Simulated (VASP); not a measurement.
# Nb in VASP: notebook, part 2 of 2

VASP 6.6.1. Earlier steps stand in the parts before.

**4. Single point, PBE, collinear spin, typed start**

This run uses another cell than the first one, of 98.21 Å³/atom, 0.915 times its volume.

The input, INCAR:

```
SYSTEM = Nb
  ALGO = Normal
  EDIFF = 1E-7
  ENCUT = 520
  GGA = PE
  ISIF = 2
  ISMEAR = -1
  ISPIN = 2
  LASPH = .TRUE.
  LCHARG = .TRUE.
  LELF = .TRUE.
  LMAXMIX = 4
  LORBIT = 11
  LREAL = .FALSE.
  LVHAR = .TRUE.
  LWAVE = .FALSE.
  MAGMOM = 0.3
  NBANDS = 16
  NELM = 150
  PREC = Accurate
  SIGMA = 0.05
```

The input, KPOINTS:

```
k-points
0
G
  9 9 1
  0 0 0
```

The input, POSCAR:

```
Nb
1.0
    2.8460735200      0.0000000000      0.0000000000
   -1.4230367600      2.4647720000      0.0000000000
    0.0000000000      0.0000000000     14.0000000000
Nb
1
Direct
    0.0000000000      0.0000000000      0.5000000000
```

Potentials or basis: VASP PAW PBE potentials, release 64 (Nb_sv).

The run is started by

```sh
$ cat potpaw_PBE.64/Nb_sv/POTCAR > POTCAR
$ mpirun -np 1 vasp_std > vasp.out
```

OUTCAR:

```text
SYSTEM = Nb
   EDIFF = 1E-7
   ENCUT = 520
   GGA = PE
   ISIF = 2
   ISMEAR = -1
   ISPIN = 2
   LASPH = .TRUE.
   LORBIT = 11
   LREAL = .FALSE.
   NELM = 150
   PREC = Accurate

 ion  position               nearest neighbor table
   1  0.000  0.000  0.500-

  LATTYP: Found a hexagonal cell.
 ALAT       =     2.8460735200
 C/A-ratio  =     4.9190577480

  Lattice vectors:

 A1 = (   2.8460735200,   0.0000000000,   0.0000000000)
 A2 = (  -1.4230367600,   2.4647720000,   0.0000000000)
 A3 = (   0.0000000000,   0.0000000000,  14.0000000000)

Analysis of symmetry for initial positions (statically):
=====================================================================
 Subroutine PRICEL returns:
 Original cell was already a primitive cell.

 Routine SETGRP: Setting up the symmetry group for a
 hexagonal supercell.

 Subroutine GETGRP returns: Found 24 space group operations
 (whereof 24 operations were pure point group operations)
 out of a pool of 24 trial point group operations.

The static configuration has the point symmetry D_6h.

Analysis of symmetry for dynamics (positions and initial velocities):
=====================================================================
 Subroutine PRICEL returns:
 Original cell was already a primitive cell.

 Routine SETGRP: Setting up the symmetry group for a
 hexagonal supercell.

 Subroutine GETGRP returns: Found 24 space group operations
 (whereof 24 operations were pure point group operations)
 out of a pool of 24 trial point group operations.

The dynamic configuration has the point symmetry D_6h.

Analysis of structural, dynamic, and magnetic symmetry:
=====================================================================
 Subroutine PRICEL returns:
 Original cell was already a primitive cell.

 Routine SETGRP: Setting up the symmetry group for a
[... 127 lines left out ...]
   NGX = 11   NGY = 11   NGZ = 53

 number of electron      12.9999999 magnetization      -0.0001496

 number of electron      12.9999999 magnetization       0.0000314

 Free energy of the ion-electron system (eV)
  ---------------------------------------------------
  ext. energy  EPLUGINS =         0.00000000
  ---------------------------------------------------
  free energy    TOTEN  =        -8.01830677 eV

  energy without entropy =       -8.01206137  energy(sigma->0) =       -8.01518407

 E-fermi :  -1.5923     XC(G=0):  -3.7229

 val. band max:       -1.7227510955   @ k =   0.3333   0.3333   0.0000
 cond. band min:      -1.5016908565   @ k =   0.2222   0.0000   0.0000
 fundamental gap:      0.2210602390
 Fermi energy:        -1.5923244791

 spin component 1

 k-point     1 :       0.0000    0.0000    0.0000
  band No.  band energies     occupation
      1     -56.5482      1.00000
      2     -32.7704      1.00000
      3     -31.7464      1.00000
      4     -31.7464      1.00000
      5      -5.9105      1.00000
      6      -2.5491      1.00000
[... 204 lines left out ...]
      2     -32.6885      1.00000
      3     -32.6885      1.00000
      4     -32.5359      1.00000
      5      -1.9793      0.99957
      6      -1.9793      0.99957
[... 8 lines left out ...]
     15       9.5525      0.00000
     16      10.9158      0.00000
 Fermi energy:        -1.5923244791

 spin component 2

 k-point     1 :       0.0000    0.0000    0.0000
  band No.  band energies     occupation
      1     -56.5482      1.00000
      2     -32.7704      1.00000
      3     -31.7464      1.00000
      4     -31.7464      1.00000
      5      -5.9105      1.00000
      6      -2.5491      1.00000
[... 205 lines left out ...]
      3     -32.6885      1.00000
      4     -32.5359      1.00000
      5      -1.9793      0.99957
      6      -1.9793      0.99957
[... 8 lines left out ...]
     15       9.5526      0.00000
     16      10.9182      0.00000

------------------------ aborting loop because EDIFF is reached ----------------------------------------

  FORCE on cell =-STRESS in cart. coord.  units (eV):
  Direction    XX          YY          ZZ          XY          YZ          ZX
  --------------------------------------------------------------------------------------
  -------------------------------------------------------------------------------------
  Total       -2.5529939     -2.5529939     -0.0119397      0.0000000      0.0000000      0.0000000
  in kB      -41.6494671    -41.6494682     -0.1947844      0.0000000      0.0000000      0.0000000
  external PRESSURE =     -27.8312399 kB  Pullay stress =       0.0000000 kB

 VOLUME and BASIS-vectors are now :
 -----------------------------------------------------------------------------
  energy-cutoff  :      520.00
  volume of cell :       98.21
      direct lattice vectors                 reciprocal lattice vectors
     2.846073520  0.000000000  0.000000000     0.351361268  0.202858520  0.000000000
    -1.423036760  2.464772000  0.000000000     0.000000000  0.405717040  0.000000000
     0.000000000  0.000000000 14.000000000     0.000000000  0.000000000  0.071428571

 POSITION                                       TOTAL-FORCE (eV/Angst)
 -----------------------------------------------------------------------------------
      0.00000      0.00000      7.00000         0.000000      0.000000      0.000000
 -----------------------------------------------------------------------------------
    total drift:                               -0.000000     -0.000000      0.000000

  FREE ENERGIE OF THE ION-ELECTRON SYSTEM (eV)
  ---------------------------------------------------
  free  energy   TOTEN  =        -8.0183067697 eV

  energy  without entropy=       -8.0120613664  energy(sigma->0) =       -8.01518407

 total charge

# of ion       s       p       d       tot
------------------------------------------
    1        2.219   5.945   2.481  10.646

 magnetization (x)

# of ion       s       p       d       tot
------------------------------------------
    1        0.000   0.000   0.000   0.000
```

OSZICAR:

```text
N       E                     dE             d eps       ncg     rms          rms(c)
DAV:   1     0.859925169000E+02    0.85993E+02   -0.67379E+03   920   0.628E+02
DAV:   2     0.283891931490E-01   -0.85964E+02   -0.79238E+02  1056   0.232E+02
[... 15 lines left out ...]
DAV:  18    -0.801828973922E+01   -0.22113E-04   -0.14948E-06   856   0.620E-03    0.135E-03
DAV:  19    -0.801829886729E+01   -0.91281E-05   -0.27587E-07   784   0.274E-03    0.631E-04
DAV:  20    -0.801830358789E+01   -0.47206E-05   -0.23028E-07   784   0.203E-03    0.333E-04
DAV:  21    -0.801830583297E+01   -0.22451E-05   -0.20361E-07   728   0.189E-03    0.154E-04
DAV:  22    -0.801830667096E+01   -0.83799E-06   -0.78664E-08   720   0.113E-03    0.917E-05
DAV:  23    -0.801830676966E+01   -0.98699E-07   -0.39009E-09   664   0.306E-04
   1 F= -.80183068E+01 E0= -.80151841E+01  d E =-.624540E-02  mag=     0.0000
```

stdout:

```text
POSCAR found type information on POSCAR Nb
 POSCAR found :  1 types and       1 ions
 scaLAPACK will be used
 LDA part: xc-table for (Slater+PW92), standard interpolation
 POSCAR, INCAR and KPOINTS ok, starting setup
 FFT: planning ... GRIDC
 FFT: planning ... GRID_SOFT
 FFT: planning ... GRID
 WAVECAR not read
 entering main loop
```

Run time: 2.1 min. Hardware: 1 thread of AMD EPYC 7R43 (Zen 3), shared host; peak memory 0.25 GiB.

What came out:

```yaml
Free_energy: -8.0183 eV
Band_gap_on_the_k_mesh: none (metal or under the smearing width)
Net_moment: 0.00 μB per cell
Valence_electrons_inside_the_program's_atomic_spheres: Nb 10.65
```

**5. Single point, PBE, collinear spin, typed start**

This run uses another cell than the first one, of 117.62 Å³/atom, 1.096 times its volume.

The input, INCAR:

```
SYSTEM = Nb
PREC = Accurate ; ENCUT = 520
EDIFF = 1E-6 ; ISMEAR = -1
SIGMA = 0.05 ; LREAL = .False.
LASPH = .True. ; NELM = 150
ALGO = Normal ; ISIF = 2
LWAVE = .False. ; LCHARG = .True.
ISPIN = 2 ; MAGMOM = 0.3
LORBIT = 11 ; LMAXMIX = 4
GGA = PE ; LELF = .True.
LVHAR = .True. ; NBANDS = 16
```

The input, KPOINTS:

```
regular mesh
0
Gamma
  9 9 1
  0 0 0
```

The input, POSCAR:

```
Nb
1.0
    3.1146948200      0.0000000000      0.0000000000
   -1.5573474100      2.6974048800      0.0000000000
    0.0000000000      0.0000000000     14.0000000000
Nb
1
Direct
    0.0000000000      0.0000000000      0.5000000000
```

Potentials or basis: VASP PAW PBE potentials, release 64 (Nb_sv).

The run is started by

```sh
$ cat potpaw_PBE.64/Nb_sv/POTCAR > POTCAR
$ mpirun -np 1 vasp_std > vasp.out
```

OUTCAR:

```text
SYSTEM = Nb
   PREC = Accurate
   ENCUT = 520
   EDIFF = 1E-6
   ISMEAR = -1
   LREAL = .False.
   LASPH = .True.
   NELM = 150
   ISIF = 2
   ISPIN = 2
   LORBIT = 11
   GGA = PE

 ion  position               nearest neighbor table
   1  0.000  0.000  0.500-

  LATTYP: Found a hexagonal cell.
 ALAT       =     3.1146948200
 C/A-ratio  =     4.4948223852

  Lattice vectors:

 A1 = (   3.1146948200,   0.0000000000,   0.0000000000)
 A2 = (  -1.5573474100,   2.6974048800,   0.0000000000)
 A3 = (   0.0000000000,   0.0000000000,  14.0000000000)

Analysis of symmetry for initial positions (statically):
=====================================================================
 Subroutine PRICEL returns:
 Original cell was already a primitive cell.

 Routine SETGRP: Setting up the symmetry group for a
 hexagonal supercell.

 Subroutine GETGRP returns: Found 24 space group operations
 (whereof 24 operations were pure point group operations)
 out of a pool of 24 trial point group operations.

[... 389 lines left out ...]
      6      -2.1561      0.99819
[... 8 lines left out ...]
     15       7.8535      0.00000
     16       8.9987      0.00000
 Fermi energy:        -1.8405949246

 spin component 2

 k-point     1 :       0.0000    0.0000    0.0000
  band No.  band energies     occupation
      1     -57.1351      1.00000
      2     -33.3673      1.00000
      3     -32.7075      1.00000
      4     -32.7075      1.00000
      5      -5.8389      1.00000
      6      -2.4549      1.00000
[... 205 lines left out ...]
      3     -33.1104      1.00000
      4     -33.1104      1.00000
      5      -2.1562      0.99819
      6      -2.1562      0.99819
[... 8 lines left out ...]
     15       7.8536      0.00000
     16       9.0107      0.00000

------------------------ aborting loop because EDIFF is reached ----------------------------------------

  FORCE on cell =-STRESS in cart. coord.  units (eV):
  Direction    XX          YY          ZZ          XY          YZ          ZX
  --------------------------------------------------------------------------------------
  -------------------------------------------------------------------------------------
  Total       -5.8815904     -5.8815906     -0.0106389     -0.0000000      0.0000000      0.0000000
  in kB      -80.1153410    -80.1153434     -0.1449161     -0.0000000      0.0000000      0.0000000
  external PRESSURE =     -53.4585335 kB  Pullay stress =       0.0000000 kB

 VOLUME and BASIS-vectors are now :
 -----------------------------------------------------------------------------
  energy-cutoff  :      520.00
  volume of cell :      117.62
      direct lattice vectors                 reciprocal lattice vectors
     3.114694820  0.000000000  0.000000000     0.321058742  0.185363348  0.000000000
    -1.557347410  2.697404880  0.000000000     0.000000000  0.370726696  0.000000000
     0.000000000  0.000000000 14.000000000     0.000000000  0.000000000  0.071428571

 POSITION                                       TOTAL-FORCE (eV/Angst)
 -----------------------------------------------------------------------------------
      0.00000      0.00000      7.00000         0.000000      0.000000      0.000000
 -----------------------------------------------------------------------------------
    total drift:                                0.000000      0.000000      0.000000

  FREE ENERGIE OF THE ION-ELECTRON SYSTEM (eV)
  ---------------------------------------------------
  free  energy   TOTEN  =        -7.2205051658 eV

  energy  without entropy=       -7.2091628857  energy(sigma->0) =       -7.21483403

 total charge

# of ion       s       p       d       tot
------------------------------------------
    1        2.186   5.921   2.361  10.468

 magnetization (x)

# of ion       s       p       d       tot
------------------------------------------
    1       -0.000  -0.000  -0.000  -0.000
```

OSZICAR:

```text
N       E                     dE             d eps       ncg     rms          rms(c)
DAV:   1     0.683565085304E+02    0.68357E+02   -0.65457E+03   960   0.601E+02
[... 14 lines left out ...]
DAV:  16    -0.722038792803E+01   -0.70667E-04   -0.74749E-05   768   0.348E-02    0.343E-03
DAV:  17    -0.722043884607E+01   -0.50918E-04   -0.10904E-05   824   0.145E-02    0.316E-03
DAV:  18    -0.722049430289E+01   -0.55457E-04   -0.11432E-05   760   0.175E-02    0.205E-03
DAV:  19    -0.722050202290E+01   -0.77200E-05   -0.29222E-06   744   0.926E-03    0.115E-03
DAV:  20    -0.722050539539E+01   -0.33725E-05   -0.42157E-07   728   0.380E-03    0.645E-04
DAV:  21    -0.722050416815E+01    0.12272E-05   -0.19440E-07   744   0.216E-03    0.408E-04
DAV:  22    -0.722050516582E+01   -0.99767E-06   -0.37263E-08   680   0.119E-03
   1 F= -.72205052E+01 E0= -.72148340E+01  d E =-.113423E-01  mag=    -0.0001
```

stdout:

```text
POSCAR found type information on POSCAR Nb
 POSCAR found :  1 types and       1 ions
 scaLAPACK will be used
 LDA part: xc-table for (Slater+PW92), standard interpolation
 POSCAR, INCAR and KPOINTS ok, starting setup
 FFT: planning ... GRIDC
 FFT: planning ... GRID_SOFT
 FFT: planning ... GRID
 WAVECAR not read
 entering main loop
```

Run time: 1.8 min. Hardware: 1 thread of AMD EPYC 7R43 (Zen 3), shared host; peak memory 0.25 GiB.

Results:

| Quantity | Value |
| --- | --- |
| Free energy | -7.2205 eV |
| Band gap on the k mesh | none (metal or under the smearing width) |
| Net moment | 0.00 μB per cell |
| Valence electrons inside the program's atomic spheres | Nb 10.47 |

Levels at points of the mesh, in eV from the Fermi level:
Spin up:
```
           k point  band 4  band 5  band 6  band 7  band 8  band 9
(0.00, 0.00, 0.00)  -30.87   -4.00   -0.61    0.44    0.44    0.70
```
Spin down:
| k point | band 4 | band 5 | band 6 | band 7 | band 8 | band 9 |
| --- | --- | --- | --- | --- | --- | --- |
| (0.00, 0.00, 0.00) | -30.87 | -4.00 | -0.61 | 0.44 | 0.44 | 0.70 |

**6. Summary**

| spin | cell | gap on the mesh (eV) | moment (μB) |
| --- | --- | --- | --- |
| off | P6/mmm, 107.34 Å³/atom | none | - |
| collinear, typed start | P6/mmm, 98.21 Å³/atom | none | 0.00 |
| collinear, typed start | P6/mmm, 117.62 Å³/atom | none | 0.00 |

Alike in all rows: task single point; level PBE; potentials or basis VASP PAW PBE potentials, release 64 (Nb_sv); k mesh 9 × 9 × 1; cutoff (eV) 520; smearing fermi-dirac 0.05 eV.

Every run on the cell as given and a fine mesh finds a metal.

Absolute energies hang on the potentials; compare differences alone.
